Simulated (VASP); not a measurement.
Input:

```xyz
2
Lattice="0.0000 3.0400 3.0400 3.0400 0.0000 3.0400 3.0400 3.0400 0.0000" Properties=species:S:1:pos:R:3 pbc="T T T"
Hg     0.0000     0.0000     0.0000
Se     1.5200     1.5200     1.5200
```

Calculation: MS2 meta-GGA, VASP's PBE PAW potentials (set 64) (plane waves; VASP). Run with 520 eV cut-off, 7×7×7 Γ-centred mesh, Gaussian smearing of 0.050 eV, potentials Hg Se.

Energy and stress use the plane-wave basis of the starting cell.

### Question
The ions, cell shape and volume are relaxed. What does this cell relax into?

### Answer

```xyz
2
Lattice="0.0000 3.0802 3.0802 3.0802 0.0000 3.0802 3.0802 3.0802 0.0000" Properties=species:S:1:pos:R:3 pbc="T T T"
Hg     0.0000     0.0000     0.0000
Se     1.5401     1.5401     1.5401
```
Space group F-43m (216), at a tolerance of 0.03 Å.

### Question
How do energy and volume change from the first to the last step?

### Answer
The energy (σ→0) changes by -7.4 meV/atom and the volume by +4.0 %, in 3 ionic steps.

The compound is HgSe in the zinc blende structure. This run relaxes it. Symmetry was kept, so distortions that lower it aren't found.
